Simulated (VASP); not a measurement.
A convergence study with VASP on SrO (rock salt): one setting is varied, all else stays as given below, so the limit is that of these other settings. The cell's lengths are 1 % over those of the tabulated start and one atom is moved, so it is off equilibrium.

```
SrO
1.0
    0.00000     2.60580     2.60580
    2.60580     0.00000     2.60580
    2.60580     2.60580     0.00000
Sr O
1 1
Cartesian
  0.00000   0.00000   0.00000
  2.66640   2.60580   2.60580
```

Method: PBE GGA, VASP's PBE PAW potentials (set 64) (plane waves; VASP 6.6.1). The tightest run used: 1000 eV cut-off, 10×10×10 Γ-centred mesh, Gaussian smearing of 0.050 eV, potentials Sr_sv O.

The reference is ENCUT = 1000, which took about 80 core-seconds. Costs are core time on shared hosts, one run each; read them as rough ratios.

Task: Of the settings ENCUT = 250; ENCUT = 300; ENCUT = 350; ENCUT = 400; ENCUT = 450; ENCUT = 500; ENCUT = 550; ENCUT = 600; ENCUT = 650; ENCUT = 700; ENCUT = 750; ENCUT = 800; ENCUT = 850; ENCUT = 1000, which is the lowest that keeps the difference from the reference in the stress, largest component (GPa) within 0.5 from there on, and what does it cost?

Result: ENCUT = 500; its cost over the reference is about 1/3.
```tsv
setting	difference in the stress, largest component (GPa)	cost over the reference
ENCUT = 250	45.65	about 1/7
ENCUT = 300	21.13	about 1/4
ENCUT = 350	8.48	about 1/4
ENCUT = 400	2.97	about 1/4
ENCUT = 450	0.76	about 1/3
ENCUT = 500	0.13	about 1/3
ENCUT = 550	0.08	about 1/3
ENCUT = 600	0.16	about 1/2
ENCUT = 650	0.20	about 1/2
ENCUT = 700	0.18	about 1/2
ENCUT = 750	0.12	within a factor of 2
ENCUT = 800	0.06	within a factor of 2
ENCUT = 850	0.02	within a factor of 2
ENCUT = 1000	0.00	reference
```

Left out are rungs that failed or repeat a setting and relaxations that didn't move; long series are thinned to 24 rows.

The compound is SrO in the rock salt structure. The cell was not relaxed at this level, it is distorted from the ideal structure.
